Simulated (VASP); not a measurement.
Consider the following.

TlCl has the cubic space group Pm-3m (No. 221), the CsCl type structure, Pearson symbol cP2. Cell: a = 3.769 Å, b = 3.769 Å, c = 3.769 Å, α = 90.00°, β = 90.00°, γ = 90.00°. Tl on 1a sees 8 Cl at 3.264 Å (cubic). Cl on 1b is coordinated by 8 Tl at 3.264 Å (cubic). (Neighbours: up to the widest gap in distance over summed covalent radii, below 1.35, at either atom; cation-cation and far metal-metal contacts left out.)

Calculation: PBEsol GGA, VASP's PBE PAW potentials (set 64) (plane waves; VASP). Run with 520 eV cut-off, 7×7×7 Γ-centred mesh, Gaussian smearing of 0.050 eV, potentials Tl_d Cl.

Question: Give the energy at these volumes per atom, relative to the lowest: 25.13, 25.93, 26.73, 27.54, 28.34 Å³.

Answer: 10.8, 2.7, 0.0, 1.9, 7.6 meV/atom. A third-order Birch-Murnaghan fit gives B0 = 30.0 GPa and B0′ = 5.2.

The compound is TlCl in the CsCl type structure. It was relaxed first, which changed the volume by -5 %.
